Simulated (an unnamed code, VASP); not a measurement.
# Cross-check of Os2W (Os-W-Os stack, (111) layers) between VASP and the unnamed code, part 2 of 2

Aim: how closely do two programs agree when they are given the same cell, functional and k mesh? Of the first pair: The structure shown is the start of the unnamed-code relaxation below; VASP solves that cell, so the two are compared at the walk's first step.

VASP 6.6.1 and the unnamed code.

So far. Step 4 (Comparison): The forces differ by 44 meV/Å r.m.s., which is 5.8 % of the r.m.s. force of 0.756 eV/Å (both taken over all components). Where the cell holds vacuum, a pressure given here is an average over it and none of the material. Step 5 (unnamed code: relaxation, PBE): This is the run of step 2 again, met here at its other cell.

### 6. VASP: single point, PBE, relaxed cell, pair 2

Level of this step: PBE; plane waves and PAW (Os, W) (VASP).

The same cell, functional, mesh and smearing now go to VASP, with its own data sets.

INCAR reads:

```
SYSTEM = Os2W
PREC = Accurate
ENCUT = 520
EDIFF = 1E-06
NELM = 120
ISMEAR = 0
SIGMA = 0.1
LREAL = .FALSE.
ALGO = Normal
GGA = PE
NBANDS = 17
LASPH = .TRUE.
LORBIT = 11
LWAVE = .FALSE.
LCHARG = .FALSE.
ISIF = 2
LDIPOL = .TRUE.
IDIPOL = 3
DIPOL = 0.5 0.5 0.236
LVHAR = .TRUE.
GGA_COMPAT = .FALSE.
NELMDL = -8
KPAR = 2
```

POSCAR reads:

```
Os2W
1.0
    2.7232811593      0.0000000000      0.0000000000
   -1.3616405796      2.3584306656      0.0000000000
    0.0000000000      0.0000000000     32.9945363865
Os W
2 1
Direct
    0.0000000000      0.0000000000      0.1692947686
    0.6666666667      0.3333333333      0.3034280427
    0.3333333333      0.6666666667      0.2363614057
```

KPOINTS reads:

```
Automatic mesh
0
Gamma
9 9 1
0 0 0
```

Potentials, in the order of the species: Os and W (PBE family, release 64).

Command:

```console
mpirun -np 2 vasp_std
```

Numbers of over 12 decimals in the logs are rounded to 6 here.

What it wrote:

```text
[... set-up lines as in an earlier step ...]
 entering main loop
       N       E                     dE             d eps       ncg     rms          rms(c)
DAV:   1     0.144578043060E+03    0.14458E+03   -0.79316E+03   416   0.982E+02
DAV:   2    -0.215472329337E+02   -0.16613E+03   -0.15730E+03   625   0.254E+02
DAV:   3    -0.352389991534E+02   -0.13692E+02   -0.13347E+02   569   0.736E+01
DAV:   4    -0.356159583432E+02   -0.37696E+00   -0.36550E+00   557   0.125E+01
[...]
DAV:  24    -0.331927063016E+02   -0.69420E-05   -0.64110E-07   312   0.570E-03    0.173E-02
DAV:  25    -0.331927096594E+02   -0.33578E-05   -0.94358E-07   285   0.837E-03    0.133E-02
DAV:  26    -0.331927091908E+02    0.46854E-06   -0.30148E-07   216   0.316E-03
   1 F= -.33192709E+02 E0= -.33181158E+02  d E =-.231028E-01
```

Parts of OUTCAR (step 6):

```text
  Total       -0.3428586     -0.3428586     -0.4928112     -0.0000000      0.0000000      0.0000000
  in kB       -2.5921968     -2.5921968     -3.7259198     -0.0000000      0.0000000      0.0000000
  external PRESSURE =      -2.9701045 kB  Pullay stress =       0.0000000 kB

 POSITION                                       TOTAL-FORCE (eV/Angst)
 -----------------------------------------------------------------------------------
      0.00000      0.00000      5.58580        -0.000000      0.000000      0.102219
      1.36164      0.78614     10.01147         0.000000     -0.000000     -0.102219
     -0.00000      1.57229      7.79864         0.000000     -0.000000     -0.000000
 -----------------------------------------------------------------------------------
    total drift:                               -0.000000      0.000000     -0.000099

  FREE ENERGIE OF THE ION-ELECTRON SYSTEM (eV)
  ---------------------------------------------------
  free  energy   TOTEN  =       -33.1927091908 eV

  energy  without entropy=      -33.1696063943  energy(sigma->0) =      -33.18115779

[... 1 part as in an earlier step ...]

[... 2 further parts left out ...]
[key lines of the parts left out:]
E-fermi :  -2.2546
```

The run ends at a pressure of -0.30 GPa, with forces up to 0.10 eV/Å.

### 7. Comparison

What differs besides the data sets and the points named for the pairs above, as far as they apply: the data sets hold 46 valence electrons in the unnamed code (on its PAW soft_1 files) and 22 in VASP. Total energies have different zeros and are not compared.

Forces (eV/Å; atoms numbered as in POSCAR):

```
atom       unnamed x, y, z          VASP x, y, z
 Os1   0.000, 0.000, 0.009   0.000, 0.000, 0.102
 Os2  0.000, 0.000, -0.009  0.000, 0.000, -0.102
  W3   0.000, 0.000, 0.000   0.000, 0.000, 0.000
```

The forces differ by 44 meV/Å r.m.s., where the r.m.s. force is 0.004 eV/Å in the unnamed code and 0.048 eV/Å in VASP: the atoms lie near their places of rest in the unnamed code, so a percentage would say little (all taken over all components). Where the cell holds vacuum, a pressure given here is an average over it and none of the material.

### 8. The unnamed code: relaxation, PBE

The two programs are compared at the cell with which this relaxation starts, whose forces are those of its first step.

The structure compared here is the start of the unnamed-code relaxation; VASP solves that cell, so the two are compared at the walk's first step.

input.yaml reads:

```yaml
crystal:
  lattice:
    - [2.7232811593, 0.0, 0.0]
    - [-1.3616405796, 2.3584306656, 0.0]
    - [0.0, 0.0, 32.9945363865]
  atoms:
    - { symbol: Os, position: [0.0, 0.0, 0.1692947686] }
    - { symbol: W, position: [0.3333333333, 0.6666666667, 0.2363614057] }
    - { symbol: Os, position: [0.6666666667, 0.3333333333, 0.3034280427] }
  periodic: [true, true, false]
kpoints:
  mp_grid: { grid: [12, 12, 1] }
hamiltonian:
  xc: pbe
  pseudopotentials: { kind: paw, paw: { folder: soft_1 } }
scf:
  occupations: { method: gaussian, width: 0.1 }
output:
  forces: true
  stress: true
  eigenvalues: true
relax:
  adjacent_minimum: "off"
  f_tol: 0.005
  max_steps: 80
  cell: { stress_2d_tol: 0.02 }
```

Command:

```console
dft run input.yaml --threads 4 --pin off --max-ram 12288MiB --backend cpu --events-out ev --progress --plain --runs-dir out
```

What it wrote:

```text
[...]
Crystal: 3 atoms, lattice volume = 211.913 Å³
Basis set: ecut = 420 eV, 4173 PW (Γ), exchange–correlation on 40×40×450 points (8 copies of the dense FFT grid, shifted against one another)
Bands: 28, of which v1, the nominal top of the filled ones, is band 23 counted from 1 (22 counted from 0)
Symmetry: 12 space group operations
[...]
k-points: 19 of 144
[...]
--- Relaxed structure (5 steps of the walk, 5 accepted, 1 SCFs on fresh bases) ---
[...]
cell:  # Å, volume = 214.2014 Å³
    - [2.737945, -2.9022940257722803e-11, 0]
    - [-1.368973, 2.371130, 0]
    - [0, 0, 32.9945363865]
  atoms:
    - { symbol: Os, position: [0, 0, 0.170177] }
    - { symbol: W, position: [0.333333, 0.666667, 0.236361] }
    - { symbol: Os, position: [0.666667, 0.333333, 0.302545] }
[key lines of the parts left out:]
SCF converged after 6 iterations
Free energy (F): -33155.370095 eV
Fermi energy:    -5.040749 eV
P = ½ c Tr σ = -0.0023 N/m
```

The job ended after 11 s (4 threads of Arm Neoverse V2, shared host; peak memory 0.57 GiB).

### 9. VASP: single point, PBE, start cell, pair 3

The same cell, functional, mesh and smearing now go to VASP, with its own data sets.

INCAR is that of step 6.

POSCAR reads:

```
Os2W
1.0
    2.7232810000      0.0000000000      0.0000000000
   -1.3616410000      2.3584310000      0.0000000000
    0.0000000000      0.0000000000     32.9945360000
Os W
2 1
Direct
    0.0000000000      0.0000000000      0.1692947584
    0.6666669821      0.3333334747      0.3034280585
    0.3333333851      0.6666665253      0.2363614084
```

KPOINTS reads:

```
Automatic mesh
0
Gamma
12 12 1
0 0 0
```

Command:

```console
mpirun -np 2 vasp_std
```

What it wrote:

```text
[... set-up lines as in an earlier step ...]
 entering main loop
       N       E                     dE             d eps       ncg     rms          rms(c)
DAV:   1     0.147847727053E+03    0.14785E+03   -0.77320E+03   646   0.969E+02
DAV:   2    -0.210820659210E+02   -0.16893E+03   -0.15872E+03  1000   0.253E+02
DAV:   3    -0.352751363344E+02   -0.14193E+02   -0.13858E+02   889   0.763E+01
DAV:   4    -0.355928904176E+02   -0.31775E+00   -0.31288E+00   915   0.125E+01
[...]
DAV:  26    -0.331812114668E+02   -0.25864E-05   -0.45122E-07   388   0.371E-03    0.399E-03
DAV:  27    -0.331812137700E+02   -0.23032E-05   -0.26095E-07   405   0.296E-03    0.280E-03
DAV:  28    -0.331812143982E+02   -0.62825E-06   -0.39406E-08   344   0.184E-03
   1 F= -.33181214E+02 E0= -.33167925E+02  d E =-.265796E-01
```

OUTCAR, selected parts (step 9):

```text
  Total        0.1277784      0.1277785     -1.2021015     -0.0000000      0.0000000      0.0000000
  in kB        0.9660740      0.9660744     -9.0885386     -0.0000002      0.0000000      0.0000000
  external PRESSURE =      -2.3854634 kB  Pullay stress =       0.0000000 kB

 POSITION                                       TOTAL-FORCE (eV/Angst)
 -----------------------------------------------------------------------------------
      0.00000      0.00000      5.58580        -0.000000      0.000000      0.263722
      1.36164      0.78614     10.01147         0.000000      0.000000     -0.263722
      0.00000      1.57229      7.79863         0.000000      0.000000      0.000000
 -----------------------------------------------------------------------------------
    total drift:                               -0.000040     -0.000022     -0.000068

  FREE ENERGIE OF THE ION-ELECTRON SYSTEM (eV)
  ---------------------------------------------------
  free  energy   TOTEN  =       -33.1812143982 eV

  energy  without entropy=      -33.1546348172  energy(sigma->0) =      -33.16792461

[... 3 further parts left out ...]
[key lines of the parts left out:]
E-fermi :  -2.2345
```

The run ends at a pressure of -0.24 GPa, with forces up to 0.26 eV/Å.

### 10. Differences

What differs besides the data sets and the points named for the pairs above, as far as they apply: the data sets hold 46 valence electrons in the unnamed code (on its PAW soft_1 files) and 22 in VASP. Total energies have different zeros and are not compared.

Forces (eV/Å; atoms numbered as in POSCAR):

```
atom       unnamed x, y, z          VASP x, y, z
 Os1   0.000, 0.000, 0.174   0.000, 0.000, 0.264
 Os2  0.000, 0.000, -0.174  0.000, 0.000, -0.264
  W3   0.000, 0.000, 0.000   0.000, 0.000, 0.000
```

The forces differ by 42 meV/Å r.m.s., which is 34.0 % of the r.m.s. force of 0.124 eV/Å (both taken over all components). Where the cell holds vacuum, a pressure given here is an average over it and none of the material.

### 11. What came out

```yaml
r_m_s_force_difference_single_point_pbe_start_cell_pair_1: 5.8 % of the r.m.s. force
r_m_s_force_difference_single_point_pbe_relaxed_cell_pair_2: 44 meV/Å
r_m_s_force_difference_single_point_pbe_start_cell_pair_3: 42 meV/Å
```

What this shows: The r.m.s. force difference is 44 meV/Å (single point, PBE, relaxed cell, pair 2), beyond the 12 meV/Å picked in this series as the mark of a large difference. The data sets hold unlike numbers of valence electrons (46 in the unnamed code and 22 in VASP), so part of the differences may come from the potentials. What causes the difference of the single point, PBE, start cell, pair 1 pair stays open here. What causes the difference of the single point, PBE, relaxed cell, pair 2 pair stays open here. What causes the difference of the single point, PBE, start cell, pair 3 pair stays open here. 3 further pairs of this series are not shown here. How closely two codes agree says nothing of how well the functional describes the real material.

[Lines on the potential files, build, host, timing and source positions are cut from VASP's logs without a mark.]

[Logs are printed without paths, hosts, clocks, repeated set-up lines and the standing remarks that a program may print on its own settings, such as how far it seeks lower states.]

[Hosts, paths, dates, database ids (printed as entryN), source tags and the programs' standing remarks are cut or masked in the printed files.]

[VASP runs that did not converge can be left out without a line of their own.]
